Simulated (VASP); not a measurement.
Computed with MS2 meta-GGA, VASP's PBE PAW potentials (set 64) (plane waves; VASP 6.6.1).

A VASP calculation is set up with these files.

**POSCAR**
```
Os
1
    1.3621338224    -2.3592846370     0.0000000000
    1.3621338224     2.3592846370     0.0000000000
    0.0000000000     0.0000000000     4.2972768664
Os
2
Direct
  0.3333330000   0.6666670000   0.2500000000
  0.6666670000   0.3333330000   0.7500000000
```

### INCAR
```
SYSTEM = Os
PREC = Accurate
ENCUT = 520
EDIFF = 1E-7
NELM = 100
ALGO = Normal
LREAL = .FALSE.
LASPH = .TRUE.
ISMEAR = 1
SIGMA = 0.1
METAGGA = MS2
LMIXTAU = .TRUE.
LMAXMIX = 6
LWAVE = .FALSE.
LCHARG = .FALSE.
ISIF = 4
IBRION = 2
NSW = 30
EDIFFG = -0.01
```

**KPOINTS**
```
Regular mesh
0
Gamma
 15 15 9
```

POTCAR, in this order: Os (PBE.64 set). Program: vasp_std.

Unless said otherwise, spin-orbit coupling is left out, though it shifts the bands of the heavy elements here.

What does the run give for the energy per atom (σ→0), band gap (on the k-mesh)?

```json
{
 "energy per atom (σ→0)": "6.073 eV/atom",
 "band gap (on the k-mesh)": "none (metal, semimetal or under 0.01 eV)"
}
```

File OSZICAR:
```
...
DAV:   2     0.121464280210E+02    0.77295E-03   -0.10231E-03  3936   0.431E-01    0.851E-02
DAV:   3     0.121467658284E+02    0.33781E-03   -0.73560E-04  3672   0.241E-01    0.206E-02
DAV:   4     0.121467800756E+02    0.14247E-04   -0.73219E-05  3440   0.118E-01    0.885E-03
DAV:   5     0.121467627727E+02   -0.17303E-04   -0.29673E-05  3516   0.623E-02    0.872E-03
DAV:   6     0.121468060681E+02    0.43295E-04   -0.11873E-05  3628   0.453E-02    0.161E-03
DAV:   7     0.121468083272E+02    0.22592E-05   -0.65339E-07  3504   0.113E-02    0.694E-04
DAV:   8     0.121468083926E+02    0.65376E-07   -0.73557E-08  1676   0.290E-03
   3 F= 0.12146808E+02 E0= 0.12146449E+02  d E =-.295323E-03
```

The crystal is elemental Os in the hcp structure. This run relaxes the cell's shape and the atoms at fixed volume. VASP counts the energy from the PBE reference atoms of its potentials, not from free atoms in MS2, so its positive sign doesn't mean that the crystal is unbound. Symmetry was kept, so distortions that lower it aren't found.
